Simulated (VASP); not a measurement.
## PrAg2 (space group P6/mmm): computed properties

Level of theory: r2SCAN meta-GGA, VASP's PBE PAW potentials (set 64) (plane waves; VASP).

```json
{
 "space_group": "P6/mmm (191)",
 "cell": "a = b = 4.7690 Å, c = 3.6503 Å, α = β = 90.00°, γ = 120.00°",
 "volume_per_atom": "23.97 Å^3/atom",
 "band gap (over mesh and band path)": "none (metal, semimetal or under 0.01 eV)",
 "density": "8.24 g/cm³"
}
```

```
Ag2Pr
1.0
    4.76896     0.00000     0.00000
   -2.38448     4.13004     0.00000
    0.00000     0.00000     3.65030
Pr Ag
1 2
Direct
  0.00000   0.00000   0.00000
  0.33333   0.66667   0.50000
  0.66667   0.33333   0.50000
```

The 4f electrons are frozen in the core of the lanthanide potential, so 4f levels, which can set the real gap, and their magnetism are missing.

The starting structure comes from a PrAg2 entry (P6/mmm) of the Crystallography Open Database with c = 6.867 Å. Relaxing it collapsed c to 3.650 Å and changed the volume by -47 %, far too much for a sound measured structure, so the entry's cell or atom list is probably wrong. The cell given here is a hypothetical AlB2-type PrAg2, not the measured phase. Symmetry was kept, so distortions that lower it aren't found. The electron count is odd and the run is not spin-polarised, which forces a metal.
